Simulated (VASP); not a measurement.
# AlZn (P6_3/mmc) in VASP: reference runs, part 3 of 3

VASP 6.6.1.

### 8 Equation of state, PBE, 18.36 Å³/atom (volume scaled by 1.04)

INCAR reads:

```
SYSTEM = AlZn
PREC = Accurate
ENCUT = 520
EDIFF = 1E-7
ISMEAR = -1
SIGMA = 0.05
LREAL = .False.
LASPH = .True.
NELM = 80
ALGO = Normal
ISIF = 2
LWAVE = .False.
LCHARG = .False.
GGA = PE
NBANDS = 23
```

KPOINTS reads:

```
regular mesh
0
Gamma
  8 8 6
  0 0 0
```

POSCAR reads:

```
AlZn
1.0
    4.1265678570      0.0000000000      0.0000000000
   -2.0632788627      3.5737070335      0.0000000000
    0.0000000000      0.0000000000      4.9808132083
Al Zn
2 2
Direct
    0.3333300000      0.6666700000      0.2500000000
    0.6666700000      0.3333300000      0.7500000000
    0.0000000000      0.0000000000      0.0000000000
    0.0000000000      0.0000000000      0.5000000000
```

Potentials or basis: VASP PAW PBE potentials, release 64 (Al, Zn).

Launch:

```console
> cat potpaw_PBE.64/Al/POTCAR potpaw_PBE.64/Zn/POTCAR > POTCAR
> mpirun -np 1 vasp_std > vasp.out
```

OUTCAR:

```text
SYSTEM = AlZn
   PREC = Accurate
   ENCUT = 520
   EDIFF = 1E-7
   ISMEAR = -1
   LREAL = .False.
   LASPH = .True.
   NELM = 80
   ISIF = 2
   GGA = PE

 Found     84 irreducible k-points:

 Following reciprocal coordinates:
            Coordinates               Weight
  0.000000  0.000000  0.000000      1.000000
  0.125000 -0.000000  0.000000      4.000000
 -0.125000  0.125000  0.000000      2.000000
  0.250000 -0.000000  0.000000      4.000000
 -0.250000  0.250000  0.000000      2.000000
  0.375000  0.000000  0.000000      4.000000
   k-points           NKPTS =     84   k-points in BZ     NKDIM =     84   number of bands    NBANDS=     23
   number of dos      NEDOS =    301   number of ions     NIONS =      4
   total plane-waves  NPLWV =  40960
   dimension x,y,z NGX =    32 NGY =   32 NGZ =   40
   dimension x,y,z NGXF=    64 NGYF=   64 NGZF=   80
   ions per type =               2   2
   NGX,Y,Z   is equivalent  to a cutoff of  12.89, 12.89, 13.35 a.u.
   NGXF,Y,Z  is equivalent  to a cutoff of  25.78, 25.78, 26.70 a.u.
 SYSTEM =  AlZn
   PREC   = accura    normal or accurate (medium, high low for compatibility)
   ISTART =      0    job   : 0-new  1-cont  2-samecut
   ICHARG =      2    charge: 1-file 2-atom 10-const
   ISPIN  =      1    spin polarized calculation?
   LNONCOLLINEAR =      F non collinear calculations
[... 55 lines left out ...]
 cond. band min:       4.3181046421   @ k =   0.1250  -0.0000   0.0000
 fundamental gap:      0.0328609357
 Fermi energy:         4.2856726631

 k-point     1 :       0.0000    0.0000    0.0000
  band No.  band energies     occupation
      1      -5.5514      2.00000
      2      -3.9836      2.00000
      3      -3.7278      2.00000
      4      -3.7278      2.00000
      5      -3.4409      2.00000
      6      -3.4409      2.00000
[... 145 lines left out ...]
     22      10.4294      0.00000
     23      12.4835      0.00000

 [... further k-points ...]

------------------------ aborting loop because EDIFF is reached ----------------------------------------

  FORCE on cell =-STRESS in cart. coord.  units (eV):
  Direction    XX          YY          ZZ          XY          YZ          ZX
  --------------------------------------------------------------------------------------
  -------------------------------------------------------------------------------------
  Total       -0.9905014     -0.9907603     -0.5717991     -0.0002283      0.0000000     -0.0000000
  in kB      -21.6051590    -21.6108064    -12.4722803     -0.0049798      0.0000000     -0.0000000
  external PRESSURE =     -18.5627486 kB  Pullay stress =       0.0000000 kB

 VOLUME and BASIS-vectors are now :
 -----------------------------------------------------------------------------
  energy-cutoff  :      520.00
  volume of cell :       73.45
      direct lattice vectors                 reciprocal lattice vectors
     4.126567857  0.000000000  0.000000000     0.242332135  0.139910398  0.000000000
    -2.063278863  3.573707033  0.000000000     0.000000000  0.279821482  0.000000000
     0.000000000  0.000000000  4.980813208     0.000000000  0.000000000  0.200770428

 POSITION                                       TOTAL-FORCE (eV/Angst)
 -----------------------------------------------------------------------------------
     -0.00002      2.38248      1.24520         0.000063     -0.000037      0.000000
      2.06331      1.19122      3.73561        -0.000063      0.000037      0.000000
      0.00000      0.00000      0.00000        -0.000000      0.000000      0.000000
      0.00000      0.00000      2.49041         0.000000      0.000000      0.000000
 -----------------------------------------------------------------------------------
    total drift:                               -0.000000      0.000000     -0.000000

  FREE ENERGIE OF THE ION-ELECTRON SYSTEM (eV)
  ---------------------------------------------------
  free  energy   TOTEN  =        -9.2290158860 eV

  energy  without entropy=       -9.2172272044  energy(sigma->0) =       -9.22312155
```

OSZICAR:

```text
N       E                     dE             d eps       ncg     rms          rms(c)
DAV:   1     0.139394900813E+03    0.13939E+03   -0.13882E+04  3872   0.154E+03
DAV:   2    -0.276535370346E+01   -0.14216E+03   -0.13616E+03  3920   0.294E+02
DAV:   3    -0.959544041065E+01   -0.68301E+01   -0.67793E+01  4797   0.693E+01
DAV:   4    -0.968819544952E+01   -0.92755E-01   -0.92730E-01  4411   0.779E+00
DAV:   5    -0.969033042747E+01   -0.21350E-02   -0.21349E-02  4840   0.111E+00    0.495E+00
DAV:   6    -0.927061553969E+01    0.41971E+00   -0.26413E+00  4669   0.343E+01    0.365E+00
DAV:   7    -0.923821660722E+01    0.32399E-01   -0.22177E-01  4802   0.793E+00    0.174E+00
DAV:   8    -0.922958791674E+01    0.86287E-02   -0.17549E-02  4615   0.109E+00    0.208E-01
DAV:   9    -0.922896379941E+01    0.62412E-03   -0.27543E-03  4649   0.104E+00    0.469E-02
DAV:  10    -0.922901349782E+01   -0.49698E-04   -0.25960E-04  4557   0.109E-01    0.189E-02
DAV:  11    -0.922901669817E+01   -0.32004E-05   -0.15100E-05  4593   0.489E-02    0.358E-03
DAV:  12    -0.922901608636E+01    0.61181E-06   -0.20432E-06  4796   0.170E-02    0.234E-03
DAV:  13    -0.922901590546E+01    0.18090E-06   -0.49832E-07  4445   0.124E-02    0.404E-04
DAV:  14    -0.922901588602E+01    0.19441E-07   -0.43391E-08  2485   0.146E-03
   1 F= -.92290159E+01 E0= -.92231215E+01  d E =-.117887E-01
```

stdout:

```text
POSCAR found type information on POSCAR AlZn
 POSCAR found :  2 types and       4 ions
 scaLAPACK will be used
 LDA part: xc-table for (Slater+PW92), standard interpolation
 POSCAR, INCAR and KPOINTS ok, starting setup
 FFT: planning ... GRIDC
 FFT: planning ... GRID_SOFT
 FFT: planning ... GRID
 WAVECAR not read
 entering main loop
```

Run time: 55 s. Hardware: 1 thread of Intel Xeon Platinum 8559C (Emerald Rapids), shared host; peak memory 0.26 GiB.

What came out:

```yaml
Free_energy: -9.2290 eV
Pressure: -1.9 GPa
Band_gap_on_the_k_mesh: none (metal or under the smearing width)
```

### 9 Equation of state, PBE, 18.72 Å³/atom (volume scaled by 1.06)

INCAR reads:

```
ALGO = Normal ; EDIFF = 1E-7
ENCUT = 520 ; GGA = PE
ISIF = 2 ; ISMEAR = -1
LASPH = T ; LCHARG = F
LREAL = F ; LWAVE = F
NBANDS = 23 ; NELM = 80
PREC = Accurate ; SIGMA = 0.05
```

KPOINTS reads:

```
k-points
0
Gamma
  8 8 6
```

POSCAR reads:

```
AlZn
1.0
    4.1528524373      0.0000000000      0.0000000000
   -2.0764211206      3.5964701124      0.0000000000
    0.0000000000      0.0000000000      5.0125389886
Al Zn
2 2
Direct
    0.3333300000      0.6666700000      0.2500000000
    0.6666700000      0.3333300000      0.7500000000
    0.0000000000      0.0000000000      0.0000000000
    0.0000000000      0.0000000000      0.5000000000
```

Potentials or basis: VASP PAW PBE potentials, release 64 (Al, Zn).

Launch:

```console
> cat potpaw_PBE.64/Al/POTCAR potpaw_PBE.64/Zn/POTCAR > POTCAR
> mpirun -np 1 vasp_std > vasp.out
```

Run time: 57 s. Hardware: 1 thread of Intel Xeon Platinum 8559C (Emerald Rapids), shared host; peak memory 0.26 GiB.

The run converged. Its results:

```
Free energy            : -9.2083 eV
Pressure               : -2.8 GPa
Band gap on the k mesh : none (metal or under the smearing width)
```

### 10 Equation of state, PBE

Potentials or basis: VASP PAW PBE potentials, release 64 (Al, Zn).

This step only gathers the single runs of the series.

What came out:

```yaml
Equilibrium_volume: 17.77 Å³/atom
Bulk_modulus_at_fixed_shape_and_positions: 61 GPa
Pressure_derivative_of_the_bulk_modulus: "4.7 (rough: it moves with the points fitted)"
```

Energy against volume, from the lowest point:
```csv
volume (Å³/atom),energy (meV/atom)
16.598,16.74
16.951,7.76
17.304,2.33
17.657,0.00
18.010,0.42
18.363,3.32
18.716,8.48
```

Caveat: the cell was scaled at fixed shape and fractional positions, which overstates the stiffness of a crystal with free parameters, most of all of layers and chains.

### 11 Overview

```tsv
task	cell	gap on the mesh (eV)	pressure (GPa)
single point	as given	none	0.4
single point	atoms moved at random, drawn with an rms of 0.05 Å	none	0.6
equation of state	as given	-	-
```

Alike in all rows: level PBE; potentials or basis VASP PAW PBE potentials, release 64 (Al, Zn); no spin polarisation; k mesh 8 × 8 × 6; cutoff (eV) 520; smearing fermi-dirac 0.05 eV.

Caveats: the cell was scaled at fixed shape and fractional positions, which overstates the stiffness of a crystal with free parameters, most of all of layers and chains (some runs).

Absolute energies hang on the potentials; compare differences alone.
